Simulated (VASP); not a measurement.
# LaSe2 (Fm-3m) in VASP: notebook

Runs on LaSe2. Level: PBEsol. Tasks: single point.

All numbers are computed with VASP 6.6.1; they aren't measurements. Logs are shortened: lines on timing, memory, paths and dates and some standing lists are left out, and cuts for length are marked.

**1. The cell of the first run**

The structure is cubic, space group Fm-3m (No. 225). Conventional cell: a = 7.025 Å, b = 7.025 Å, c = 7.025 Å, α = 90.00°, β = 90.00°, γ = 90.00°. Within 4.0 Å of La (site symmetry m-3m) lie 8 Se at 3.04 Å. Within 4.0 Å of Se (site symmetry -43m) lie 4 La at 3.04 Å and 6 Se at 3.51 Å.

**2. Single point, PBEsol (28.89 Å³/atom)**

The input, INCAR:

```
ALGO = Normal ; EDIFF = 1E-6
ENCUT = 500 ; GGA = PS
GGA_COMPAT = False ; ISIF = 2
ISMEAR = 0 ; LASPH = True
LCHARG = True ; LELF = True
LMAXMIX = 6 ; LREAL = False
LVHAR = True ; LWAVE = False
NBANDS = 18 ; NELM = 200
PREC = Accurate ; SIGMA = 0.05
```

The input, KPOINTS:

```
k-points
0
Gamma
  8 8 8
```

The input, POSCAR:

```
LaSe2
1.0
    0.0000000000      3.5125003673      3.5125003673
    3.5125003673      0.0000000000      3.5125003673
    3.5125003673      3.5125003673      0.0000000000
La Se
1 2
Direct
    0.0000000000      0.0000000000      0.0000000000
    0.2500000000      0.2500000000      0.2500000000
    0.7500000000      0.7500000000      0.7500000000
```

Potentials or basis: VASP PAW PBE potentials, release 64 (La, Se).

Command:

```sh
$ cat potpaw_PBE.64/La/POTCAR potpaw_PBE.64/Se/POTCAR > POTCAR
$ mpirun -np 1 vasp_std > vasp.out
```

OUTCAR:

```text
EDIFF = 1E-6
   ENCUT = 500
   GGA = PS
   ISIF = 2
   ISMEAR = 0
   LASPH = True
   LREAL = False
   NELM = 200
   PREC = Accurate

 ion  position               nearest neighbor table
   1  0.000  0.000  0.000-   3 3.04   3 3.04   3 3.04   2 3.04   3 3.04   2 3.04   2 3.04   2 3.04

   2  0.250  0.250  0.250-   1 3.04   1 3.04   1 3.04   1 3.04
   3  0.750  0.750  0.750-   1 3.04   1 3.04   1 3.04   1 3.04

  LATTYP: Found a face centered cubic cell.
 ALAT       =     7.0250007346

  Lattice vectors:

 A1 = (   0.0000000000,   3.5125003673,   3.5125003673)
 A2 = (   3.5125003673,   0.0000000000,   3.5125003673)
 A3 = (   3.5125003673,   3.5125003673,   0.0000000000)

Analysis of symmetry for initial positions (statically):
=====================================================================
 Subroutine PRICEL returns:
 Original cell was already a primitive cell.

 Routine SETGRP: Setting up the symmetry group for a
 face centered cubic supercell.

 Subroutine GETGRP returns: Found 48 space group operations
 (whereof 48 operations were pure point group operations)
 out of a pool of 48 trial point group operations.

The static configuration has the point symmetry O_h .

Analysis of symmetry for dynamics (positions and initial velocities):
=====================================================================
 Subroutine PRICEL returns:
 Original cell was already a primitive cell.

 Routine SETGRP: Setting up the symmetry group for a
 face centered cubic supercell.

 Subroutine GETGRP returns: Found 48 space group operations
 (whereof 48 operations were pure point group operations)
 out of a pool of 48 trial point group operations.

The dynamic configuration has the point symmetry O_h .

 Subroutine INISYM returns: Found 48 space group operations
 (whereof 48 operations are pure point group operations),
 and found     1 'primitive' translations

----------------------------------------------------------------------------------------

                                     Primitive cell

  volume of cell :      86.6721

  direct lattice vectors                    reciprocal lattice vectors
     0.000000000  3.512500367  3.512500367    -0.142348740  0.142348740  0.142348740
     3.512500367  0.000000000  3.512500367     0.142348740 -0.142348740  0.142348740
     3.512500367  3.512500367  0.000000000     0.142348740  0.142348740 -0.142348740

  length of vectors
[... 82 lines left out ...]
   ENCUT  =  500.0 eV  36.75 Ry    6.06 a.u.   9.06  9.06  9.06*2*pi/ulx,y,z
   NELM   =    200;   NELMIN=  2; NELMDL= -5     # of ELM steps
   EDIFF  = 0.1E-05   stopping-criterion for ELM
   LREAL  =      F    real-space projection
   EDIFFG = 0.1E-04   stopping-criterion for IOM
   NSW    =      0    number of steps for IOM
   IBRION =     -1    ionic relax: 0-MD 1-quasi-New 2-CG
   NFREE  =      0    steps in history (QN), initial steepest desc. (CG)
   ISIF   =      2    stress and relaxation
   ISYM   =      2    0-nonsym 1-usesym 2-fastsym
   POTIM  = 0.5000    time-step for ionic-motion
   TEBEG  =    0.0;   TEEND  =   0.0 temperature during run
   PSTRESS=    0.0 pullay stress
   NELECT =      23.0000    total number of electrons
   NUPDOWN=      -1.0000    fix difference up-down
   EMIN   =  10.00;   EMAX   =-10.00  energy-range for DOS
   EFERMI =   0.00;   METHOD = LEGACY
   ISMEAR =     0;   SIGMA  =   0.05  broadening in eV -4-tet -1-fermi 0-gaus
   EFERMI_NEDOS =   21; number of points for ismear=-14 and -15
   IALGO  =     38    algorithm
   IMIX   =      4    mixing-type and parameters
     AMIX     =   0.40;   BMIX     =  1.00
     AMIX_MAG =   1.60;   BMIX_MAG =  1.00
  volume/ion in A,a.u.               =      28.89       194.96
  Fermi-wavevector in a.u.,A,eV,Ry     =   1.052021  1.988031 15.058223  1.106748
  Thomas-Fermi vector in A             =   2.187087
   LORBIT       =      0    0 simple, 1 ext, 2 COOP (PROOUT), +10 PAW based schemes
   GGA     = PS    functional components
   LHFCALC =     F    Hartree Fock is set to
   AEXX    =    0.0000 exact exchange contribution
   IVDW    =     0    specifies the selected vdW correction
   LEPSILON=     F    determine dielectric tensor
   LRPA    =     F    only Hartree local field effects (RPA)
 non-spin polarized calculation
 Gauss-broadening in eV      SIGMA  =   0.05
  energy-cutoff  :      500.00
  volume of cell :       86.67
 maximum number of plane-waves:      2229
   NGX = 19   NGY = 19   NGZ = 19

 number of electron      22.9999995 magnetization

 Free energy of the ion-electron system (eV)
  ---------------------------------------------------
  ext. energy  EPLUGINS =         0.00000000
  ---------------------------------------------------
  free energy    TOTEN  =       -17.36994803 eV

  energy without entropy =      -17.36406195  energy(sigma->0) =      -17.36700499

 E-fermi :   4.1372     XC(G=0):  -9.3988

 val. band max:        4.1316632254   @ k =  -0.3750   0.2500   0.0000
 cond. band min:       4.1802971637   @ k =  -0.2500   0.1250   0.0000
 fundamental gap:      0.0486339384
 Fermi energy:         4.1371528074

 k-point     1 :       0.0000    0.0000    0.0000
  band No.  band energies     occupation
      1     -27.4485      2.00000
      2     -11.1947      2.00000
      3     -11.1947      2.00000
      4     -11.1947      2.00000
      5      -8.2662      2.00000
      6      -6.6503      2.00000
[... 481 lines left out ...]
      5      -7.3360      2.00000
      6      -6.9456      2.00000
[... 10 lines left out ...]
     17       7.4637      0.00000
     18       7.5136      0.00000

 [... further k-points ...]

------------------------ aborting loop because EDIFF is reached ----------------------------------------

  FORCE on cell =-STRESS in cart. coord.  units (eV):
  Direction    XX          YY          ZZ          XY          YZ          ZX
  --------------------------------------------------------------------------------------
  -------------------------------------------------------------------------------------
  Total        0.0055623      0.0055623      0.0055623      0.0000000      0.0000000      0.0000000
  in kB        0.1028221      0.1028221      0.1028221      0.0000000      0.0000000      0.0000000
  external PRESSURE =       0.1028221 kB  Pullay stress =       0.0000000 kB

 VOLUME and BASIS-vectors are now :
 -----------------------------------------------------------------------------
  energy-cutoff  :      500.00
  volume of cell :       86.67
      direct lattice vectors                 reciprocal lattice vectors
     0.000000000  3.512500367  3.512500367    -0.142348740  0.142348740  0.142348740
     3.512500367  0.000000000  3.512500367     0.142348740 -0.142348740  0.142348740
     3.512500367  3.512500367  0.000000000     0.142348740  0.142348740 -0.142348740

 POSITION                                       TOTAL-FORCE (eV/Angst)
 -----------------------------------------------------------------------------------
      0.00000      0.00000      0.00000         0.000000     -0.000000     -0.000000
      1.75625      1.75625      1.75625        -0.000000     -0.000000     -0.000000
      5.26875      5.26875      5.26875         0.000000      0.000000      0.000000
 -----------------------------------------------------------------------------------
    total drift:                                0.000000      0.000000      0.000000

  FREE ENERGIE OF THE ION-ELECTRON SYSTEM (eV)
  ---------------------------------------------------
  free  energy   TOTEN  =       -17.3699480293 eV

  energy  without entropy=      -17.3640619531  energy(sigma->0) =      -17.36700499
```

OSZICAR:

```text
N       E                     dE             d eps       ncg     rms          rms(c)
DAV:   1     0.198191342090E+03    0.19819E+03   -0.82751E+03  1052   0.144E+03
DAV:   2     0.191869594167E+02   -0.17900E+03   -0.16966E+03  1310   0.235E+02
DAV:   3    -0.155571111113E+02   -0.34744E+02   -0.33244E+02  1670   0.137E+02
DAV:   4    -0.174221778866E+02   -0.18651E+01   -0.18193E+01  1650   0.313E+01
DAV:   5    -0.175148519439E+02   -0.92674E-01   -0.92441E-01  1638   0.555E+00    0.385E+00
DAV:   6    -0.173997461665E+02    0.11511E+00   -0.16818E-01  1790   0.235E+00    0.243E+00
DAV:   7    -0.173659447102E+02    0.33801E-01   -0.13285E-01  1750   0.256E+00    0.458E-01
DAV:   8    -0.173685228199E+02   -0.25781E-02   -0.81831E-03  1744   0.591E-01    0.160E-01
DAV:   9    -0.173694792914E+02   -0.95647E-03   -0.25506E-03  1800   0.360E-01    0.825E-02
DAV:  10    -0.173698685045E+02   -0.38921E-03   -0.10778E-03  1534   0.191E-01    0.220E-02
DAV:  11    -0.173699206727E+02   -0.52168E-04   -0.25124E-04  1992   0.824E-02    0.194E-02
DAV:  12    -0.173699431229E+02   -0.22450E-04   -0.79105E-05  1566   0.582E-02    0.776E-03
DAV:  13    -0.173699476006E+02   -0.44776E-05   -0.65403E-05  1944   0.510E-02    0.315E-03
DAV:  14    -0.173699480293E+02   -0.42873E-06   -0.39450E-06  1632   0.129E-02
   1 F= -.17369948E+02 E0= -.17367005E+02  d E =-.588608E-02
```

stdout:

```text
POSCAR found type information on POSCAR LaSe
 POSCAR found :  2 types and       3 ions
 scaLAPACK will be used
 -----------------------------------------------------------------------------
|                                                                             |
|                                                                             |
|     You enforced a specific xc type in the INCAR file but a different       |
|     I HOPE YOU KNOW WHAT YOU ARE DOING!                                     |
|                                                                             |
 -----------------------------------------------------------------------------

 LDA part: xc-table for (Slater+PW92), standard interpolation
 POSCAR, INCAR and KPOINTS ok, starting setup
 FFT: planning ... GRIDC
 FFT: planning ... GRID_SOFT
 FFT: planning ... GRID
 WAVECAR not read
 entering main loop
```

Run time: 59 s. Hardware: 1 thread of Intel Xeon (Emerald Rapids), shared host; peak memory 0.24 GiB.

What came out:

```yaml
Free_energy: -17.3699 eV
Pressure: 0.0 GPa
Band_gap_on_the_k_mesh: zero (an odd number of electrons rules out a gap without spin polarisation)
```

Levels at points of the mesh, in eV from the Fermi level:
```csv
k point,band 8,band 9,band 10,band 11,band 12,band 13,band 14,band 15,band 16,band 17
"(0.00, 0.00, 0.00)",-3.20,-3.20,0.11,0.11,0.11,2.59,2.59,3.34,3.34,3.34
"(0.50, 0.00, 0.00)",-2.45,-1.60,-1.48,-0.96,-0.96,3.03,3.23,3.24,3.24,3.25
"(0.50, 0.50, 0.00)",-2.13,-2.13,-0.37,-0.37,0.56,2.72,3.03,3.22,3.22,3.38
```

Caveat: the PAW data sets were made with another functional, which shifts forces and pressure a little; spin-orbit coupling is left out, which moves the levels of the heavy elements; an odd number of electrons without spin polarisation forces a metal; a magnetic or distorted state may lie lower.

**3. Single point, PBEsol**

This run uses another cell than the first one, of 31.12 Å³/atom.

The input, INCAR:

```
SYSTEM = LaSe2
ALGO = Normal
EDIFF = 1E-6
ENCUT = 500
GGA = PS
GGA_COMPAT = .FALSE.
ISIF = 2
ISMEAR = 0
LASPH = .TRUE.
LCHARG = .TRUE.
LELF = .TRUE.
LMAXMIX = 6
LREAL = .FALSE.
LVHAR = .TRUE.
LWAVE = .FALSE.
NBANDS = 18
NELM = 200
PREC = Accurate
SIGMA = 0.05
```

The input, KPOINTS:

```
k-points
0
G
  8 8 8
  0 0 0
```

The input, POSCAR:

```
LaSe2
1.0
    0.0000000000      3.6005300456      3.6005300456
    3.6005300456      0.0000000000      3.6005300456
    3.6005300456      3.6005300456      0.0000000000
La Se
1 2
Direct
    0.0000000000      0.0000000000      0.0000000000
    0.2500000000      0.2500000000      0.2500000000
    0.7500000000      0.7500000000      0.7500000000
```

Potentials or basis: VASP PAW PBE potentials, release 64 (La, Se).

Command:

```sh
$ cat potpaw_PBE.64/La/POTCAR potpaw_PBE.64/Se/POTCAR > POTCAR
$ mpirun -np 1 vasp_std > vasp.out
```

It took 79 s on 1 thread of Intel Xeon 8481C, shared host; peak memory 0.28 GiB.

Results (log left out):

```
Free energy            : -17.2894 eV
Pressure               : -3.7 GPa
Band gap on the k mesh : zero (an odd number of electrons rules out a gap without spin polarisation)
```

Levels at points of the mesh, in eV from the Fermi level:
| k point | band 7 | band 8 | band 9 | band 10 | band 11 | band 12 | band 13 | band 14 | band 15 | band 16 |
| --- | --- | --- | --- | --- | --- | --- | --- | --- | --- | --- |
| (0.00, 0.00, 0.00) | -2.88 | -2.88 | -2.88 | 0.11 | 0.11 | 0.11 | 2.64 | 2.64 | 3.06 | 3.06 |
| (0.50, 0.00, 0.00) | -2.18 | -2.18 | -1.53 | -1.36 | -0.90 | -0.90 | 2.82 | 2.98 | 2.98 | 3.06 |
| (0.50, 0.50, 0.00) | -3.49 | -2.00 | -2.00 | -0.31 | -0.31 | 0.53 | 2.72 | 2.82 | 2.96 | 2.96 |

Caveat: the cell stands under tension; the PAW data sets were made with another functional, which shifts forces and pressure a little; spin-orbit coupling is left out, which moves the levels of the heavy elements; an odd number of electrons without spin polarisation forces a metal; a magnetic or distorted state may lie lower.

The gap in the log of VASP goes by the Fermi energy; the results here count the filled bands.